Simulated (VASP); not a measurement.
A convergence study with VASP on MnSb (NiAs type): a few settings are varied, all else stays as given below, so the limit is that of these other settings. The cell's lengths are 1 % over those of the tabulated start and one atom is moved, so it is off equilibrium.

```xyz
4
Lattice="2.0856 -3.6125 0.0000 2.0856 3.6125 0.0000 0.0000 0.0000 5.8479" Properties=species:S:1:pos:R:3 pbc="T T T"
Mn     0.0000     0.0000     2.9239
Mn     0.0000     0.0000     0.0000
Sb     2.0856     1.2042     1.4620
Sb     2.1463    -1.2042     4.3859
```
Starting moments (μB, in the order of the record's atoms Mn Mn Sb Sb): 3.6 3.6 0.0 0.0.

Computed with PBE GGA, VASP's PBE PAW potentials (set 64) (plane waves; VASP). The last row used: 900 eV cut-off, 8×8×5 Γ-centred mesh, first-order Methfessel-Paxton smearing of 0.10 eV, potentials Mn_pv Sb_d_GW.

The moments were started parallel, and other spin orders were not tried in this run.  Energies of different potentials or hybrids have different zeros.

```tsv
setting	E (eV/atom)	pressure (GPa)	largest force (eV/Å)	moment (μB)	plane waves
ENCUT = 300, POTCAR Mn_pv Sb	-6.5669	-3.82	0.305	6.954	1049
ENCUT = 400, POTCAR Mn_pv Sb	-6.5638	-4.03	0.304	6.953	1615
ENCUT = 520, POTCAR Mn_pv Sb	-6.5644	-3.61	0.304	6.952	2384
ENCUT = 700, POTCAR Mn_pv Sb	-6.5644	-3.63	0.304	6.951	3725
ENCUT = 900, POTCAR Mn_pv Sb	-6.5645	-3.60	0.304	6.951	5435
ENCUT = 300, POTCAR Mn Sb	-6.5581	-3.69	0.304	6.951	1049
ENCUT = 400, POTCAR Mn Sb	-6.5563	-3.83	0.303	6.950	1615
ENCUT = 520, POTCAR Mn Sb	-6.5564	-3.66	0.303	6.950	2384
ENCUT = 700, POTCAR Mn Sb	-6.5564	-3.67	0.303	6.951	3725
ENCUT = 900, POTCAR Mn Sb	-6.5564	-3.66	0.303	6.951	5435
ENCUT = 300, POTCAR Mn_sv Sb	-6.2481	-67.59	0.303	6.901	1049
ENCUT = 400, POTCAR Mn_sv Sb	-6.5928	-4.60	0.304	6.949	1615
ENCUT = 700, POTCAR Mn_sv Sb	-6.5970	-3.79	0.304	6.954	3725
ENCUT = 900, POTCAR Mn_sv Sb	-6.5969	-3.80	0.304	6.954	5435
ENCUT = 300, POTCAR Mn_pv Sb_GW	-6.5717	-3.92	0.305	6.953	1049
ENCUT = 400, POTCAR Mn_pv Sb_GW	-6.5689	-4.11	0.304	6.952	1615
ENCUT = 520, POTCAR Mn_pv Sb_GW	-6.5696	-3.69	0.304	6.951	2384
ENCUT = 700, POTCAR Mn_pv Sb_GW	[?]	[?]	0.304	6.950	3725
ENCUT = 900, POTCAR Mn_pv Sb_GW	-6.5696	-3.68	0.304	6.950	5435
ENCUT = 300, POTCAR Mn_pv Sb_d_GW	-6.5621	-4.29	0.308	6.965	1049
ENCUT = 400, POTCAR Mn_pv Sb_d_GW	-6.5707	-4.18	0.305	6.961	1615
ENCUT = 520, POTCAR Mn_pv Sb_d_GW	-6.5720	-3.59	0.305	6.960	2384
ENCUT = 700, POTCAR Mn_pv Sb_d_GW	-6.5720	-3.57	0.305	6.960	3725
ENCUT = 900, POTCAR Mn_pv Sb_d_GW	-6.5718	-3.55	0.305	6.960	5435
```

Task: Fill in the missing entries.

Result: 
- ENCUT = 700, POTCAR Mn_pv Sb_GW, E (eV/atom): -6.5695
- ENCUT = 700, POTCAR Mn_pv Sb_GW, pressure (GPa): -3.71

Left out are rungs that failed or repeat a setting and relaxations that didn't move; long series are thinned to 24 rows.

The compound is MnSb in the NiAs type structure. The cell was not relaxed at this level, it is distorted from the ideal structure.
